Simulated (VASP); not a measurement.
All values below come from PBE GGA, VASP's PBE PAW potentials (set 64) (plane waves; VASP).

A VASP calculation is set up with these files.

File POSCAR:
```
Mo
1
   -1.5534930000     1.5895540000     1.5311130000
    1.5534930000    -1.5895540000     1.5311130000
    1.5534930000     1.5895540000    -1.5311130000
Mo
1
Direct
  0.0000000000   0.0000000000   0.0000000000
```

**INCAR**
```
SYSTEM = Mo
PREC = Accurate
ENCUT = 400
EDIFF = 1E-6
NELM = 100
ALGO = Normal
LREAL = .FALSE.
LASPH = .TRUE.
ISMEAR = 1
SIGMA = 0.1
GGA = PE
LMAXMIX = 4
LWAVE = .FALSE.
LCHARG = .FALSE.
ISIF = 2
KSPACING = 0.25
KGAMMA = .TRUE.
```

POTCAR, in this order: Mo_sv (PBE.64 set). Program: vasp_std.

Problem. What will the output report for the number of irreducible k-points (NKPTS), number of bands (NBANDS), largest plane-wave count, number of space-group operations, FFT grid (NGX, NGY, NGZ)?

Solution. 
The number of irreducible k-points (NKPTS) is 280 and the number of bands (NBANDS) is 11. The largest plane-wave count is 284, the number of space-group operations is 8 and the FFT grid (NGX, NGY, NGZ) comes out as 18 × 18 × 18.

The crystal is bcc Mo with its cell strained to body-centred orthorhombic, which leaves 8 space-group operations. The cell was not relaxed at this level. The run is one of a series of settings (KGAMMA = .TRUE., KSPACING = 0.25, KPOINTS file removed against the base run), some of them coarse on purpose.
